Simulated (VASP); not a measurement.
All values below come from PW91 GGA, VASP's PBE PAW potentials (set 64) (plane waves; VASP).

VASP ran on this input.

**KPOINTS**
```
Automatic mesh
0
G
4 4 4
0 0 0
```

### INCAR
```
ALGO = Normal
EDIFF = 1E-7
ENCUT = 520
GGA = 91
ISIF = 2
ISMEAR = 0
LASPH = T
LCHARG = F
LMAXMIX = 4
LREAL = F
LWAVE = F
NELM = 100
PREC = Accurate
SIGMA = 0.05
SYSTEM = CsPbCl3
```

POSCAR:
```
CsPbCl3
1
    5.7886081563     0.0000000000     0.0000000000
    0.0000000000     5.7886081563     0.0000000000
    0.0000000000     0.0000000000     5.7886081563
Cs Pb Cl
1 1 3
Direct
  0.0000000000   0.0000000000   0.0000000000
  0.5000000000   0.5000000000   0.5000000000
  0.5000000000   0.0000000000   0.5000000000
  0.0000000000   0.5000000000   0.5000000000
  0.5000000000   0.5000000000   0.0000000000
```

POTCAR, in this order: Cs_sv Pb_d Cl (PBE.64 set). Program: vasp_std.

Unless said otherwise, spin-orbit coupling is left out, though it shifts the bands of the heavy elements here.

Question: What does the run give for the energy per atom (σ→0), band gap (on the k-mesh)?

Answer: 
```json
{
  "energy per atom (σ→0)": "-3.535 eV/atom",
  "band gap (on the k-mesh)": "2.28 eV"
}
```

OSZICAR:
```
...
DAV:   9    -0.176744245326E+02    0.20952E-02   -0.27774E-02   744   0.126E+00    0.146E-01
DAV:  10    -0.176751477842E+02   -0.72325E-03   -0.27122E-03   622   0.370E-01    0.496E-02
DAV:  11    -0.176752901821E+02   -0.14240E-03   -0.29586E-04   686   0.133E-01    0.138E-02
DAV:  12    -0.176752977888E+02   -0.76067E-05   -0.36504E-05   678   0.538E-02    0.123E-02
DAV:  13    -0.176752962985E+02    0.14903E-05   -0.64766E-06   774   0.156E-02    0.203E-03
DAV:  14    -0.176752963435E+02   -0.45059E-07   -0.10027E-06   580   0.970E-03    0.833E-04
DAV:  15    -0.176752963882E+02   -0.44643E-07   -0.26596E-08   418   0.184E-03
   1 F= -.17675296E+02 E0= -.17675296E+02  d E =-.363270E-12
```

The compound is CsPbCl3 in the cubic perovskite structure, the ideal cubic form; the compound distorts at low or room temperature. This cell is one point of a volume scan, at 1.03 of the reference volume.
